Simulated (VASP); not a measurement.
VASP runs on TaS2 (space group P6_3/mmc) share one base input (LDA (Ceperley-Alder, Perdew-Zunger), plane waves, VASP's LDA PAW potentials (set 64)) and change the settings named in each case.

**INCAR**
```
# general
SYSTEM   =  TaS2
PREC     =  Accurate
ENCUT    =  300   # plane-wave cut-off (eV)
LREAL    =  .FALSE.
LASPH    =  .TRUE.   # aspherical one-centre terms

# electronic loop
EDIFF    =  1E-6
NELM     =  100   # most electronic steps
ALGO     =  Normal   # blocked Davidson
LMAXMIX  =  6   # l cut-off of mixed one-centre charges

# smearing
ISMEAR   =  -1
SIGMA    =  0.1   # width (eV)

# ions
ISIF     =  2

# output
LWAVE    =  .FALSE.
LCHARG   =  .FALSE.
```

### KPOINTS
```
K-points
0
Gamma
  8 8 2
0 0 0
```

**POSCAR**
```
TaS2
1.0
  3.3389500000   0.0000000000   0.0000000000
 -1.6694750000   2.8916160000   0.0000000000
  0.0000000000   0.0000000000  17.5854700000
Ta S
2 4
direct
  0.6666670000   0.3333330000   0.2500000000
  0.3333330000   0.6666670000   0.7500000000
  0.0000000000   0.0000000000   0.3381100000
  0.0000000000   0.0000000000   0.6618900000
  0.0000000000   0.0000000000   0.8381100000
  0.0000000000   0.0000000000   0.1618900000
```

POTCAR, in this order: Ta_pv S (LDA.64 set). Program: vasp_std.

```json
[
 {"change": "base run", "E(σ→0) (eV/atom)": "-8.4547", "pressure (GPa)": "-3.65", "−TS (eV)": "-0.1478"},
 {"change": "GGA = PS, POTCAR Ta_pv S (PBE.64 set)", "E(σ→0) (eV/atom)": "-8.1891", "pressure (GPa)": "…", "−TS (eV)": "…"},
 {"change": "GGA_COMPAT = .FALSE., LNONCOLLINEAR = .TRUE., LSORBIT = .TRUE., MAGMOM = 0.0 0.0 0.0 0.0 0.0 0.0 0.0 0.0 0.0 0.0 0.0 0.0 0.0 0.0 0.0 0.0 0.0 0.0, program vasp_ncl", "E(σ→0) (eV/atom)": "-8.6884", "pressure (GPa)": "-3.60", "−TS (eV)": "-0.1371"},
 {"change": "KPOINTS 4×4×1 Γ-centred mesh", "E(σ→0) (eV/atom)": "-8.4267", "pressure (GPa)": "-3.37", "−TS (eV)": "-0.2223"},
 {"change": "LDAU = .TRUE., LDAUJ = 0 0, LDAUL = 2 -1, LDAUTYPE = 2, LDAUU = 7.0 0", "E(σ→0) (eV/atom)": "-6.4356", "pressure (GPa)": "…", "−TS (eV)": "…"}
]
```

Question: Fill in the missing entries.

Answer: 
- GGA = PS, POTCAR Ta_pv S (PBE.64 set), pressure (GPa): -2.00
- GGA = PS, POTCAR Ta_pv S (PBE.64 set), −TS (eV): -0.1456
- LDAU = .TRUE., LDAUJ = 0 0, LDAUL = 2 -1, LDAUTYPE = 2, LDAUU = 7.0 0, pressure (GPa): 1.32
- LDAU = .TRUE., LDAUJ = 0 0, LDAUL = 2 -1, LDAUTYPE = 2, LDAUU = 7.0 0, −TS (eV): -0.1307

Energies of different potentials or functionals have different zeros. The U of 7 eV on Ta 5d is a test of the setting, far larger than is sensible for this metal. The runs without spin-orbit coupling are not spin-polarised, so magnetic states were not tried there, with U either.  Unless said otherwise, spin-orbit coupling is left out, though it shifts the bands of the heavy elements here. At 300 eV the pressure can carry a Pulay error.

Left out are runs that ran out of time, are held back, or changed the cell or the kind of run, fixed moments of cells without a moment, rows past the twelfth, gaps on odd meshes, pressures of charged cells and columns that move by less than the noise.

The structure comes from a computed database's TaS2 entry (P6_3/mmc); its two layers per cell stand much farther apart than in real 2H-TaS2, so it is a hypothetical, expanded stacking, and the pressures are averaged over a cell with wide empty gaps. The cell was not relaxed at this level.
